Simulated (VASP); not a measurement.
Write the native input for VASP 6.6.1 that does the following.

```
Task                   : single point
Functional             : PBE
Dispersion             : D3(BJ)
Potentials or basis    : VASP PAW PBE potentials, release 64 (Cu, P)
Cutoff                 : 520 eV
k mesh                 : 6 × 6 × 1
Occupations            : gaussian, width 0.1 eV
Spin                   : no spin polarisation
Dipole correction      : yes
Further INCAR settings : ALGO = Fast; EDIFF = 1e-06; NBANDS = 24
```

The structure of CuP lies in POSCAR:

```
CuP
1.0
    3.8255687223     -0.0000002730      0.0000000000
   -1.9127841247      3.3130398340      0.0000000000
    0.0000000000      0.0000000000     31.5948560800
Cu P
2 2
Direct
    0.0000000000      0.0000000000      0.2407252404
    0.3333333333      0.6666666667      0.3289851119
    0.6666666667      0.3333333333      0.2505411248
    0.6666666667      0.3333333333      0.3191745076
```

The cell was built by a generator and needn't be a form met in nature.

These files were run (other wordings do the same):

INCAR

```
PREC = Accurate
ENCUT = 520
EDIFF = 1E-6
ISMEAR = 0
SIGMA = 0.1
LREAL = False
LASPH = True
NELM = 100
ALGO = Fast
ISIF = 2
LWAVE = False
LCHARG = False
LDIPOL = True
IDIPOL = 3
DIPOL = 0.5 0.5 0.285
GGA = PE
IVDW = 12
NBANDS = 24
```

KPOINTS

```
Automatic mesh
0
Gamma
  6 6 1
```

Potentials or basis: VASP PAW PBE potentials, release 64 (Cu, P).

Launch:

```console
$ cat potpaw_PBE.64/Cu/POTCAR potpaw_PBE.64/P/POTCAR > POTCAR
$ mpirun -np 1 vasp_std > vasp.out
```

It gave:

The largest force is 0.054 eV/Å, the band gap on the k mesh is none (metal or under the smearing width) and the dispersion energy per atom is -0.263 eV.

Wall time 2.6 min on 1 thread of Intel(R) Xeon(R) Platinum 8375C CPU @ 2.90GHz (Ice Lake), with other jobs on the host, peak memory 0.47 GiB.
